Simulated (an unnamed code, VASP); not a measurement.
# CrI2 (CdI2 prototype): VASP beside the unnamed code, part 2 of 2

One calculation is typed for both programs; each brings its own data sets. How far apart do they land? The cell is invented: As first built, before any earlier steps moved the atoms or strained the cell (in the runner's words): CdI2 prototype, lattice guessed from radii. It may not be a known or stable phase. The cell is taken from a series of runs on this material, whose earlier steps may have relaxed, scaled, displaced or heated it; both programs get it as it stands.

VASP 6.6.1 and the unnamed code.

So far: The structure; the unnamed code: single point, HSE06.

## (3) VASP: single point, HSE06

Level of this step: HSE06, spin-polarised from a ferromagnetic start; plane waves and PAW (Cr_pv, I); invented cell (VASP).

The same cell, functional, mesh and smearing now go to VASP, with its own data sets.

Lines of VASP's logs that name or quote its potential files are left out.

The run reads the wave functions of an earlier VASP run, which isn't shown here.

INCAR

```
SYSTEM = CrI2
PREC = Accurate
ENCUT = 400
EDIFF = 1E-06
NELM = 100
ISMEAR = -1
SIGMA = 0.05
LREAL = .FALSE.
ALGO = Normal
LHFCALC = .TRUE.
AEXX = 0.25
GGA = PE
HFSCREEN = 0.208
LASPH = .TRUE.
NBANDS = 40
ISPIN = 2
MAGMOM = 3.71 3.71 -0.03 -0.03 -0.03 -0.03
LMAXMIX = 4
PRECFOCK = Fast
LORBIT = 11
LWAVE = .FALSE.
LCHARG = .FALSE.
KPAR = 4
NCORE = 4
ISIF = 2
```

POSCAR

```
CrI2
1.0
    4.0509209580     -0.0967008410      0.0509333830
   -0.1675892080      7.2098563410      0.0509333830
   -1.8576256680     -3.5080563380      6.5813448100
Cr I
2 4
Direct
    0.0000000000      0.0000000000      0.0000000000
    0.5000000000      0.5000000000      0.0000000000
    0.1358666310      0.4610540220      0.2472954350
    0.6358666310      0.9610540220      0.2472954350
    0.8641333690      0.5389459780      0.7527045650
    0.3641333690      0.0389459780      0.7527045650
```

KPOINTS

```
Automatic mesh
0
Gamma
5 3 3
0 0 0
```

PAW data sets: Cr_pv and I (PBE family, release 64).

Run with:

```console
> mpirun -np 16 vasp_std
```

Numbers of over 12 decimals in the logs are rounded to 6 here.

Log:

```text
[banner, memory and clock lines left out]
running   16 mpi-ranks, on    1 nodes
 distrk:  each k-point on    4 cores,    4 groups
 distr:  one band on    4 cores,    1 groups

 POSCAR found type information on POSCAR CrI
 POSCAR found :  2 types and       6 ions
 LDA part: xc-table for (Slater+PW92), standard interpolation
 found WAVECAR, reading the header
 POSCAR, INCAR and KPOINTS ok, starting setup
 FFT: planning ... GRIDC
 FFT: planning ... GRID_SOFT
 FFT: planning ... GRID
 reading WAVECAR
 the WAVECAR file was read successfully
 initial charge from wavefunction
 entering main loop
       N       E                     dE             d eps       ncg     rms          rms(c)
DAV:   1    -0.377466414534E+02   -0.37747E+02   -0.30658E+00  4680   0.974E+00    0.741E+00
DAV:   2    -0.380990976174E+02   -0.35246E+00   -0.60690E-01  4568   0.496E+00    0.532E+00
DAV:   3    -0.380904803697E+02    0.86172E-02   -0.89998E-02  4584   0.164E+00    0.349E+00
DAV:   4    -0.380794342795E+02    0.11046E-01   -0.13735E-02  4832   0.693E-01    0.227E+00
DAV:   5    -0.380765303177E+02    0.29040E-02   -0.43781E-03  4936   0.569E-01    0.136E+00
DAV:   6    -0.380755190591E+02    0.10113E-02   -0.13543E-03  5216   0.225E-01    0.767E-01
DAV:   7    -0.380753390452E+02    0.18001E-03   -0.43709E-04  5128   0.113E-01    0.434E-01
DAV:   8    -0.380752811832E+02    0.57862E-04   -0.15104E-04  5368   0.604E-02    0.248E-01
DAV:   9    -0.380752768857E+02    0.42975E-05   -0.80484E-05  5112   0.457E-02    0.147E-01
DAV:  10    -0.380752753813E+02    0.15045E-05   -0.40624E-05  5032   0.267E-02    0.852E-02
DAV:  11    -0.380752763994E+02   -0.10181E-05   -0.22097E-05  4632   0.183E-02    0.533E-02
DAV:  12    -0.380752766612E+02   -0.26179E-06   -0.12982E-05  4432   0.137E-02    0.352E-02
DAV:  13    -0.380752769447E+02   -0.28350E-06   -0.73953E-06  3976   0.102E-02
   1 F= -.38075277E+02 E0= -.38075277E+02  d E =-.633819E-07  mag=     8.0000
```

OUTCAR, selected parts (step 3):

```text
ion  position               nearest neighbor table
   1  0.000  0.000  0.000-   4 2.75   6 2.75   4 2.95   6 2.95   3 2.95   5 2.95
   2  0.500  0.500  0.000-   3 2.75   5 2.75   3 2.95   5 2.95   6 2.95   4 2.95
   3  0.136  0.461  0.247-   2 2.75   2 2.95   1 2.95
   4  0.636  0.961  0.247-   1 2.75   1 2.95   2 2.95
   5  0.864  0.539  0.753-   2 2.75   2 2.95   1 2.95
   6  0.364  0.039  0.753-   1 2.75   1 2.95   2 2.95

  LATTYP: Found a triclinic cell.
 ALAT       =     7.8607844760
 B/A-ratio  =     1.6876147969
 C/A-ratio  =     1.4119829217
 COS(alpha) =     0.0091488588
 COS(beta)  =     0.5176217120
 COS(gamma) =     0.8438073984

 Subroutine GETGRP returns: Found  2 space group operations
 (whereof  2 operations were pure point group operations)

The static configuration has the point symmetry S_2 .

 Found     23 irreducible k-points:

   k-points           NKPTS =     23   k-points in BZ     NKDIM =     45   number of bands    NBANDS=     40

   dimension x,y,z NGX =    28 NGY =   48 NGZ =   50
   dimension x,y,z NGXF=    56 NGYF=   96 NGZF=  100

   ENCUT  =  400.0 eV  29.40 Ry    5.42 a.u.   6.61 11.76 12.53*2*pi/ulx,y,z

   NELECT =      52.0000    total number of electrons

 k-points in reciprocal lattice and weights: Automatic mesh
   0.00000000  0.00000000  0.00000000       0.022
   0.20000000  0.00000000 -0.00000000       0.044
   0.40000000  0.00000000 -0.00000000       0.044
  -0.00000000  0.33333333 -0.00000000       0.044
   0.20000000  0.33333333 -0.00000000       0.044
   0.40000000  0.33333333 -0.00000000       0.044
  -0.40000000  0.33333333 -0.00000000       0.044
  -0.20000000  0.33333333 -0.00000000       0.044
   0.00000000 -0.00000000  0.33333333       0.044
[...]
-0.40000000 -0.33333333  0.33333333       0.044
  -0.20000000 -0.33333333  0.33333333       0.044

  exchange ACFDT corr.  =         0.00000000  see jH, gK, PRB 81, 115126

 average (electrostatic) potential at core
       1 -65.1191       2 -65.1191       3 -87.8779       4 -87.8779       5 -87.8779
       6 -87.8779

 E-fermi :   4.7126

 spin component 1
 k-point     1 :       0.0000    0.0000    0.0000
  band No.  band energies     occupation
    ...
     26       2.6596      1.00000
     27       2.7157      1.00000
     28       2.8796      1.00000
     29       3.6700      1.00000
     30       3.8713      1.00000
     31       5.9056      0.00000
     32       5.9507      0.00000
     33       7.9254      0.00000
     34       8.0250      0.00000
     35       8.5229      0.00000
    ...

 k-point     2 :       0.2000    0.0000   -0.0000
  band No.  band energies     occupation
    ...
     26       2.0495      1.00000
     27       2.3032      1.00000
     28       2.7692      1.00000
     29       3.6594      1.00000
     30       3.7387      1.00000
     31       5.8189      0.00000
     32       5.8295      0.00000
     33       8.8265      0.00000
     34       9.1776      0.00000
     35       9.6105      0.00000
    ...

 k-point     3 :       0.4000    0.0000   -0.0000
  band No.  band energies     occupation
    ...
     26       1.7533      1.00000
     27       2.1042      1.00000
     28       2.4583      1.00000
     29       3.2107      1.00000
     30       3.3611      1.00000
     31       5.9699      0.00000
     32       6.0198      0.00000
     33       8.9001      0.00000
     34       9.0811      0.00000
     35      10.1149      0.00000
    ...

 k-point     4 :      -0.0000    0.3333   -0.0000
  band No.  band energies     occupation
    ...
     26       2.4739      1.00000
     27       2.5053      1.00000
     28       2.7745      1.00000
     29       3.2402      1.00000
     30       3.4852      1.00000
     31       5.7608      0.00000
     32       5.8199      0.00000
     33       8.1702      0.00000
     34       8.9485      0.00000
     35       9.5136      0.00000
    ...

 k-point     5 :       0.2000    0.3333   -0.0000
  band No.  band energies     occupation
    ...
     26       2.0807      1.00000
     27       2.1741      1.00000
     28       2.3584      1.00000
     29       3.5214      1.00000
     30       3.7135      1.00000
     31       5.5319      0.00000
     32       5.7854      0.00000
     33       9.1284      0.00000
     34       9.2572      0.00000
     35       9.7287      0.00000
    ...

 k-point     6 :       0.4000    0.3333   -0.0000
  band No.  band energies     occupation
    ...
     26       1.8415      1.00000
     27       1.9517      1.00000
     28       2.0739      1.00000
     29       3.4208      1.00000
     30       3.6144      1.00000
     31       5.7530      0.00000
     32       6.1023      0.00000
     33       8.1815      0.00000
     34       8.6684      0.00000
     35       9.2314      0.00000
    ...

  Total        0.6349067      0.7200514      0.8624631     -0.1453073      0.1322271      0.2984661
  in kB        5.2554752      5.9602654      7.1390858     -1.2027891      1.0945168      2.4705698
  external PRESSURE =       6.1182755 kB  Pullay stress =       0.0000000 kB

  energy-cutoff  :      400.00
  volume of cell :      193.56
      direct lattice vectors                 reciprocal lattice vectors
     4.050920958 -0.096700841  0.050933383     0.246073603  0.005209567  0.072232668
    -0.167589208  7.209856341  0.050933383     0.002364910  0.138228768  0.074347635
    -1.857625668 -3.508056338  6.581344810    -0.001922679 -0.001110077  0.150810237

 POSITION                                       TOTAL-FORCE (eV/Angst)
 -----------------------------------------------------------------------------------
      0.00000      0.00000      0.00000        -0.000000      0.000000      0.000000
      1.94167      3.55658      0.05093        -0.000000      0.000000     -0.000000
      0.01373      2.44347      1.65794         0.034033      0.016485     -0.181268
      1.95540      6.00005      1.70887         0.034033      0.016485     -0.181268
      2.01197      1.16163      5.02527        -0.034033     -0.016485      0.181268
      0.07031     -2.39495      4.97434        -0.034033     -0.016485      0.181268
 -----------------------------------------------------------------------------------
    total drift:                               -0.000002     -0.000002     -0.000002

  FREE ENERGIE OF THE ION-ELECTRON SYSTEM (eV)
  ---------------------------------------------------
  free  energy   TOTEN  =       -38.0752769447 eV

  energy  without entropy=      -38.0752768813  energy(sigma->0) =      -38.07527691

 total charge
# of ion       s       p       d       tot
------------------------------------------
    1        0.199   6.147   4.069  10.414
    2        0.199   6.147   4.069  10.414
    3        1.506   2.886   0.020   4.412
    4        1.506   2.886   0.020   4.412
    5        1.506   2.886   0.020   4.412
    6        1.506   2.886   0.020   4.412
--------------------------------------------------
tot          6.423  23.837   8.218  38.477

 magnetization (x)
# of ion       s       p       d       tot
------------------------------------------
    1        0.038   0.028   3.690   3.756
    2        0.038   0.028   3.690   3.756
    3        0.001  -0.043   0.006  -0.035
    4        0.001  -0.043   0.006  -0.035
    5        0.001  -0.043   0.006  -0.035
    6        0.001  -0.043   0.006  -0.035
--------------------------------------------------
tot          0.081  -0.115   7.405   7.371

[... 6 further parts left out ...]
```

The k-mesh is coarse for exact exchange; levels may shift by about 0.1 eV on a finer one.

## (4) Differences

Known differences besides the potentials themselves: exact exchange at q = 0 is treated differently, which shows on coarse meshes; VASP keeps PBE cores, the unnamed code makes them for the functional; the data sets hold 96 valence electrons in the unnamed code (on its default PAW (the set named soft_2) files) and 52 in VASP; the cutoff is 420 eV in the unnamed code and 400 eV in VASP; VASP takes a coarser grid for exact exchange (PRECFOCK = Fast); site moments are counted in spheres of each program's own size. Total energies have different zeros and are not compared.

The two programs side by side:

| quantity | unnamed code | VASP | difference |
| --- | --- | --- | --- |
| total moment (μB) | 8.00 | 8.00 | 0.00 |
| moment on Cr1 (μB) | 3.71 | 3.76 | -0.05 |
| moment on Cr2 (μB) | 3.71 | 3.76 | -0.05 |

## (5) Results

```yaml
difference_in_total_moment_single_point_hse06: 0 μB
```

**Reading.** The difference in total moment is 0 μB (single point, HSE06). The data sets hold unlike numbers of valence electrons (96 in the unnamed code and 52 in VASP), so part of the differences may come from the potentials. Such differences can come from data sets, numerical settings and the points named under the comparisons, not from the functional's error against experiment.

[Lines on the potential files, build, host, timing and source positions are cut from VASP's logs without a mark.]

[Logs are printed without paths, hosts, clocks, repeated set-up lines and the standing remarks that a program may print on its own settings, such as how far it seeks lower states.]

[Hosts, paths, dates, database ids (printed as entryN), source tags and the programs' standing remarks are cut or masked in the printed files.]

[VASP runs that did not converge can be left out without a line of their own.]
